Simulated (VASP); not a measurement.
Given:

```xyz
5
Lattice="3.9691 0.0000 0.0000 0.0000 3.9691 0.0000 0.0000 0.0000 3.9691" Properties=species:S:1:pos:R:3 pbc="T T T"
Ti     1.9845     1.9845     1.9845
Pb     0.0000     0.0000     0.0000
O      1.9845     0.0000     1.9845
O      0.0000     1.9845     1.9845
O      1.9845     1.9845     0.0000
```

Calculation: PBE GGA, VASP's PBE PAW potentials (set 64) (plane waves; VASP). Settings: 400 eV cut-off, 6×6×6 Γ-centred mesh, Gaussian smearing of 0.010 eV, potentials Ti_sv Pb_d O.

Unless said otherwise, spin-orbit coupling is left out, though it shifts the bands of the heavy elements here.

**Question.** Give the energies of bands 13 to 25 at the high-symmetry points, in eV from the valence-band maximum.

**Answer.** 
```csv
band,Γ,X,M,R
13,-5.93,-7.15,-7.67,-5.68
14,-3.76,-4.51,-4.59,-5.25
15,-3.76,-3.07,-4.30,-5.25
16,-3.76,-3.07,-2.94,-5.25
17,-1.41,-2.72,-2.94,-4.80
18,-1.41,-2.72,-2.56,-4.28
19,-1.41,-1.64,-2.56,-4.28
20,-0.94,-0.92,-2.05,-0.31
21,-0.94,-0.92,-1.51,-0.31
22,-0.94,0.00,-0.28,-0.31
23,1.65,1.65,3.28,3.59
24,1.65,2.77,3.28,3.59
25,1.65,3.26,3.92,3.59
```

The gap is indirect, 1.65 eV, from the valence maximum at X to the conduction minimum at Γ.

The structure comes from a computed database's TiPbO3 entry (Pm-3m); how it stands against other phases isn't given here. The cell was not relaxed at this level.
